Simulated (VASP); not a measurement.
# MgPbSe2 (CuAu-ordered zincblende type (invented)) (P-4m2) in VASP: further runs

Runs on MgPbSe2 (CuAu-ordered zincblende type (invented)). Level: LDA. Tasks: single point, relaxation of the atoms.

Program: VASP 6.6.1. These are calculated values, not measurements. Logs are shortened: lines on timing, memory, paths and dates and some standing lists are left out, and cuts for length are marked.

**1. The cell of the first run**

The structure is tetragonal, space group P-4m2 (No. 115). The conventional cell has a = 4.379 Å, b = 4.379 Å, c = 6.434 Å, α = 90.00°, β = 90.00°, γ = 90.00°. Within 3.4 Å of Mg (site symmetry -4m2) lie 4 Se at 2.56 Å. Pb (site symmetry -4m2) has 4 Se at 2.89 Å within 3.8 Å. Se (site symmetry 2mm) has 2 Mg at 2.56 Å and 2 Pb at 2.89 Å within 3.4 Å.

**2. Single point, LDA (strain zz of -0.005, then relaxed in part)**

INCAR reads:

```
SYSTEM = MgPbSe2
PREC = Accurate
ENCUT = 520
EDIFF = 1E-7
ISMEAR = 0
SIGMA = 0.01
LREAL = .FALSE.
LASPH = .TRUE.
NELM = 80
ALGO = Normal
ISIF = 2
LWAVE = .FALSE.
LCHARG = .FALSE.
NBANDS = 22
```

KPOINTS reads:

```
regular mesh
0
G
  6 6 4
  0 0 0
```

POSCAR reads:

```
MgPbSe2
1.0
    4.3792795128      0.0000000000      0.0000000000
    0.0000000000      4.3792795128      0.0000000000
    0.0000000000      0.0000000000      6.4336336473
Mg Pb Se
1 1 2
Direct
    0.0000000000      0.0000000000      0.0000000000
    0.5000000000      0.5000000000      0.5000000000
    0.0000000000      0.5000000000      0.2067570131
    0.5000000000      0.0000000000      0.7932429869
```

Potentials or basis: VASP PAW LDA potentials, release 64 (Mg, Pb_d, Se).

The run is started by

```bash
$ cat potpaw_LDA.64/Mg/POTCAR potpaw_LDA.64/Pb_d/POTCAR potpaw_LDA.64/Se/POTCAR > POTCAR
$ mpirun -np 1 vasp_std > vasp.out
```

OUTCAR:

```text
SYSTEM = MgPbSe2
   PREC = Accurate
   ENCUT = 520
   EDIFF = 1E-7
   ISMEAR = 0
   LREAL = .FALSE.
   LASPH = .TRUE.
   NELM = 80
   ISIF = 2

 ion  position               nearest neighbor table
   1  0.000  0.000  0.000-   3 2.56   4 2.56   3 2.56   4 2.56
   2  0.500  0.500  0.500-   3 2.89   4 2.89   4 2.89   3 2.89
   3  0.000  0.500  0.207-   1 2.56   1 2.56   2 2.89   2 2.89
   4  0.500  0.000  0.793-   1 2.56   1 2.56   2 2.89   2 2.89

  LATTYP: Found a simple tetragonal cell.
 ALAT       =     4.3792795128
 C/A-ratio  =     1.4691077901

  Lattice vectors:

 A1 = (   4.3792795128,   0.0000000000,   0.0000000000)
 A2 = (   0.0000000000,   4.3792795128,   0.0000000000)
 A3 = (   0.0000000000,   0.0000000000,   6.4336336473)

Analysis of symmetry for initial positions (statically):
=====================================================================
 Subroutine PRICEL returns:
 Original cell was already a primitive cell.

 Routine SETGRP: Setting up the symmetry group for a
 simple tetragonal supercell.

 Subroutine GETGRP returns: Found  8 space group operations
 (whereof  8 operations were pure point group operations)
 out of a pool of 16 trial point group operations.

The static configuration has the point symmetry D_2d.

Analysis of symmetry for dynamics (positions and initial velocities):
=====================================================================
 Subroutine PRICEL returns:
 Original cell was already a primitive cell.

 Routine SETGRP: Setting up the symmetry group for a
 simple tetragonal supercell.

 Subroutine GETGRP returns: Found  8 space group operations
 (whereof  8 operations were pure point group operations)
 out of a pool of 16 trial point group operations.

The dynamic configuration has the point symmetry D_2d.

 Subroutine INISYM returns: Found  8 space group operations
 (whereof  8 operations are pure point group operations),
 and found     1 'primitive' translations

----------------------------------------------------------------------------------------

                                     Primitive cell

  volume of cell :     123.3848

  direct lattice vectors                    reciprocal lattice vectors
     4.379279513  0.000000000  0.000000000     0.228348064  0.000000000  0.000000000
     0.000000000  4.379279513  0.000000000     0.000000000  0.228348064  0.000000000
     0.000000000  0.000000000  6.433633647     0.000000000  0.000000000  0.155433159

[... 82 lines left out ...]
   LNONCOLLINEAR =      F non collinear calculations
   LSORBIT =      F    spin-orbit coupling
   LASPH  =      T    aspherical Exc in radial PAW
   ENCUT  =  520.0 eV  38.22 Ry    6.18 a.u.   8.14  8.14 11.96*2*pi/ulx,y,z
   NELM   =     80;   NELMIN=  2; NELMDL= -5     # of ELM steps
   EDIFF  = 0.1E-06   stopping-criterion for ELM
   LREAL  =      F    real-space projection
   EDIFFG = 0.1E-05   stopping-criterion for IOM
   NSW    =      0    number of steps for IOM
   IBRION =     -1    ionic relax: 0-MD 1-quasi-New 2-CG
   NFREE  =      0    steps in history (QN), initial steepest desc. (CG)
   ISIF   =      2    stress and relaxation
   ISYM   =      2    0-nonsym 1-usesym 2-fastsym
   POTIM  = 0.5000    time-step for ionic-motion
   TEBEG  =    0.0;   TEEND  =   0.0 temperature during run
   PSTRESS=    0.0 pullay stress
   NELECT =      28.0000    total number of electrons
   NUPDOWN=      -1.0000    fix difference up-down
   EMIN   =  10.00;   EMAX   =-10.00  energy-range for DOS
   EFERMI =   0.00;   METHOD = LEGACY
   ISMEAR =     0;   SIGMA  =   0.01  broadening in eV -4-tet -1-fermi 0-gaus
   EFERMI_NEDOS =   21; number of points for ismear=-14 and -15
   IALGO  =     38    algorithm
   IMIX   =      4    mixing-type and parameters
     AMIX     =   0.40;   BMIX     =  1.00
     AMIX_MAG =   1.60;   BMIX_MAG =  1.00
  volume/ion in A,a.u.               =      30.85       208.16
  Fermi-wavevector in a.u.,A,eV,Ry     =   0.998559  1.887002 13.566635  0.997120
  Thomas-Fermi vector in A             =   2.130790
   LORBIT       =      0    0 simple, 1 ext, 2 COOP (PROOUT), +10 PAW based schemes
   GGA     = CA    functional components
   LHFCALC =     F    Hartree Fock is set to
   AEXX    =    0.0000 exact exchange contribution
   IVDW    =     0    specifies the selected vdW correction
   LEPSILON=     F    determine dielectric tensor
   LRPA    =     F    only Hartree local field effects (RPA)
 non-spin polarized calculation
 Gauss-broadening in eV      SIGMA  =   0.01
  energy-cutoff  :      520.00
  volume of cell :      123.38
 maximum number of plane-waves:      3368
 NGX is ok and might be reduce to    36
   NGX = 17   NGY = 17   NGZ = 23

 number of electron      28.0000002 magnetization

 Free energy of the ion-electron system (eV)
  ---------------------------------------------------
  ext. energy  EPLUGINS =         0.00000000
  ---------------------------------------------------
  free energy    TOTEN  =       -17.13862277 eV

  energy without entropy =      -17.13862277  energy(sigma->0) =      -17.13862277

 E-fermi :   2.8948     XC(G=0):  -8.6174

 val. band max:        2.8540013937   @ k =   0.5000   0.5000   0.5000
 cond. band min:       3.4343702316   @ k =   0.5000   0.5000   0.0000
 fundamental gap:      0.5803688380
 Fermi energy:         2.8948283194

 k-point     1 :       0.0000    0.0000    0.0000
  band No.  band energies     occupation
      1     -14.1820      2.00000
      2     -14.0932      2.00000
      3     -14.0877      2.00000
      4     -14.0877      2.00000
      5     -14.0527      2.00000
      6     -10.5295      2.00000
[... 589 lines left out ...]
     21       8.7941      0.00000
     22      10.0579      0.00000

 [... further k-points ...]
[... 5 lines left out ...]
  --------------------------------------------------------------------------------------
  -------------------------------------------------------------------------------------
  Total        0.1076344      0.1076344      0.1357283      0.0000000      0.0000000      0.0000000
  in kB        1.3976558      1.3976558      1.7624598      0.0000000      0.0000000      0.0000000
  external PRESSURE =       1.5192571 kB  Pullay stress =       0.0000000 kB

 VOLUME and BASIS-vectors are now :
 -----------------------------------------------------------------------------
  energy-cutoff  :      520.00
  volume of cell :      123.38
      direct lattice vectors                 reciprocal lattice vectors
     4.379279513  0.000000000  0.000000000     0.228348064  0.000000000  0.000000000
     0.000000000  4.379279513  0.000000000     0.000000000  0.228348064  0.000000000
     0.000000000  0.000000000  6.433633647     0.000000000  0.000000000  0.155433159

 POSITION                                       TOTAL-FORCE (eV/Angst)
 -----------------------------------------------------------------------------------
      0.00000      0.00000      0.00000        -0.000000     -0.000000      0.000000
      2.18964      2.18964      3.21682        -0.000000     -0.000000      0.000000
      0.00000      2.18964      1.33020         0.000000      0.000000     -0.023239
      2.18964      0.00000      5.10343        -0.000000     -0.000000      0.023239
 -----------------------------------------------------------------------------------
    total drift:                                0.000000      0.000000      0.000000

  FREE ENERGIE OF THE ION-ELECTRON SYSTEM (eV)
  ---------------------------------------------------
  free  energy   TOTEN  =       -17.1386227658 eV

  energy  without entropy=      -17.1386227658  energy(sigma->0) =      -17.13862277
```

Run time: 64 s. Hardware: 1 thread of Intel Xeon Platinum 8259CL at 2.50GHz (Skylake/Cascade Lake), shared host; peak memory 0.25 GiB.

Results:

- Free energy: -17.1386 eV
- Pressure: 0.2 GPa
- Largest force: 0.023 eV/Å
- Band gap on the k mesh: 0.58 eV, indirect (least direct gap 1.39 eV)

Forces on the atoms (eV/Å):
```
Mg   0.000  0.000  0.000
Pb   0.000  0.000  0.000
Se   0.000  0.000 -0.023
Se   0.000  0.000  0.023
```

Caveat: the cell differs from its parent crystal (strain zz of -0.005, then relaxed in part); spin-orbit coupling is left out, which moves the levels of the heavy elements. A k mesh can miss the band edges.

(Continued in part 2 of 2.)
